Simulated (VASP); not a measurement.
Calculation: PBE GGA, VASP's PBE PAW potentials (set 64) (plane waves; VASP).

VASP input:

File POSCAR:
```
TaN
1
    0.0000000000     2.2345440000     2.2345440000
    2.2345440000     0.0000000000     2.2345440000
    2.2345440000     2.2345440000     0.0000000000
Ta N
1 1
Direct
  0.5000000000   0.5000000000   0.5000000000
  0.0000000000   0.0000000000   0.0000000000
```

### INCAR
```
ALGO=Normal
EDIFF=1E-6
ENCUT=360
GGA=PE
ISIF=2
ISMEAR=0
LASPH=T
LCHARG=F
LMAXMIX=6
LREAL=F
LWAVE=F
NELM=100
PREC=Accurate
SIGMA=0.1
SYSTEM=TaN
```

File KPOINTS:
```
K-points
0
Gamma
9 9 9
```

POTCAR, in this order: Ta_pv N (PBE.64 set). Program: vasp_std.

The run wrote:

File OSZICAR:
```
       N       E                     dE             d eps       ncg     rms          rms(c)
DAV:   1     0.723802581824E+02    0.72380E+02   -0.74256E+03   840   0.106E+03
DAV:   2    -0.217234464450E+02   -0.94104E+02   -0.89716E+02   972   0.287E+02
DAV:   3    -0.247207477029E+02   -0.29973E+01   -0.29210E+01  1060   0.476E+01
DAV:   4    -0.247545072477E+02   -0.33760E-01   -0.33712E-01   924   0.483E+00
DAV:   5    -0.247549792012E+02   -0.47195E-03   -0.47191E-03  1104   0.439E-01    0.227E+01
DAV:   6    -0.219394106129E+02    0.28156E+01   -0.12472E+01   956   0.314E+01    0.968E+00
DAV:   7    -0.218282193366E+02    0.11119E+00   -0.47682E-01   924   0.623E+00    0.646E+00
DAV:   8    -0.217981684727E+02    0.30051E-01   -0.14354E-01  1000   0.365E+00    0.947E-01
DAV:   9    -0.217940377798E+02    0.41307E-02   -0.19756E-02   928   0.112E+00    0.318E-01
DAV:  10    -0.217939054196E+02    0.13236E-03   -0.15846E-03   980   0.403E-01    0.847E-02
DAV:  11    -0.217938464176E+02    0.59002E-04   -0.18443E-04   956   0.113E-01    0.159E-02
DAV:  12    -0.217938458057E+02    0.61191E-06   -0.59497E-06   928   0.234E-02
   1 F= -.21793846E+02 E0= -.21791124E+02  d E =-.544348E-02
```

File OUTCAR:
```
------------------------ aborting loop because EDIFF is reached ----------------------------------------
  FORCE on cell =-STRESS in cart. coord.  units (eV):
  Direction    XX          YY          ZZ          XY          YZ          ZX
  --------------------------------------------------------------------------------------
  Total       -2.4570295     -2.4570295     -2.4570295     -0.0000000     -0.0000000     -0.0000000
  in kB     -176.4104191   -176.4104191   -176.4104191     -0.0000000     -0.0000000     -0.0000000
  external PRESSURE =    -176.4104191 kB  Pullay stress =       0.0000000 kB
  volume of cell :       22.31
      direct lattice vectors                 reciprocal lattice vectors
     0.000000000  2.234544000  2.234544000    -0.223759299  0.223759299  0.223759299
     2.234544000  0.000000000  2.234544000     0.223759299 -0.223759299  0.223759299
     2.234544000  2.234544000  0.000000000     0.223759299  0.223759299 -0.223759299
 POSITION                                       TOTAL-FORCE (eV/Angst)
 -----------------------------------------------------------------------------------
      2.23454      2.23454      2.23454         0.000000      0.000000      0.000000
      0.00000      0.00000      0.00000        -0.000000     -0.000000     -0.000000
 -----------------------------------------------------------------------------------
    total drift:                                0.000000      0.000000      0.000000
  FREE ENERGIE OF THE ION-ELECTRON SYSTEM (eV)
  ---------------------------------------------------
  free  energy   TOTEN  =       -21.7938458057 eV

  energy  without entropy=      -21.7884023241  energy(sigma->0) =      -21.79112406
```
(Selected blocks of OUTCAR.)

### OUTCAR
```
 val. band max:        8.8205429752   @ k =  -0.4444   0.2222   0.1111

 cond. band min:       8.9532945369   @ k =   0.2222   0.1111   0.0000


 Fermi energy:         8.8989322528

 k-point     1 :       0.0000    0.0000    0.0000
  band No.  band energies     occupation
      1     -26.8592      2.00000
      2     -26.8592      2.00000
      3     -26.8592      2.00000
      4      -9.4855      2.00000
      5       5.3347      2.00000
      6       5.3347      2.00000
      7       5.3347      2.00000
      8       7.0342      2.00000
      9       7.0342      2.00000
     10       7.0342      2.00000
     11       9.0619      0.02120
     12      10.1013      0.00000

 k-point     2 :       0.1111    0.0000    0.0000
  band No.  band energies     occupation
      1     -26.9472      2.00000
      2     -26.8675      2.00000
      3     -26.8675      2.00000
      4      -9.2189      2.00000
      5       4.0635      2.00000
      6       4.5066      2.00000
      7       4.5066      2.00000
      8       7.4379      2.00000
      9       7.4379      2.00000
     10       7.4786      2.00000
     11      10.0973      0.00000
     12      10.0973      0.00000

 k-point     3 :       0.2222    0.0000    0.0000
  band No.  band energies     occupation
      1     -27.1635      2.00000
      2     -26.8886      2.00000
      3     -26.8886      2.00000
      4      -8.5056      2.00000
      5       2.0726      2.00000
      6       3.2676      2.00000
      7       3.2676      2.00000
      8       8.0653      2.00000
      9       8.3529      2.00000
     10       8.3529      2.00000
     11      12.1384      0.00000
     12      12.1384      0.00000

 k-point     4 :       0.3333    0.0000    0.0000
  band No.  band energies     occupation
      1     -27.3989      2.00000
      2     -26.9125      2.00000
      3     -26.9125      2.00000
      4      -7.5861      2.00000
      5       0.3083      2.00000
      6       2.3280      2.00000
...
```

At this cut-off the stress carries a Pulay error, which pulls relaxed volumes low. Unless said otherwise, spin-orbit coupling is left out, though it shifts the bands of the heavy elements here.

The structure is rocksalt TaN from a computed database's entry, with the cell rescaled; how it stands against other phases isn't given here. The cell was not relaxed at this level, so the large negative pressure partly reflects a stretched cell. The run gives a metal: the printed band maximum and minimum are mesh states on either side of the Fermi level, not the edges of a gap. The run is one of a series of settings (ENCUT = 360 against the base run), some of them coarse on purpose.
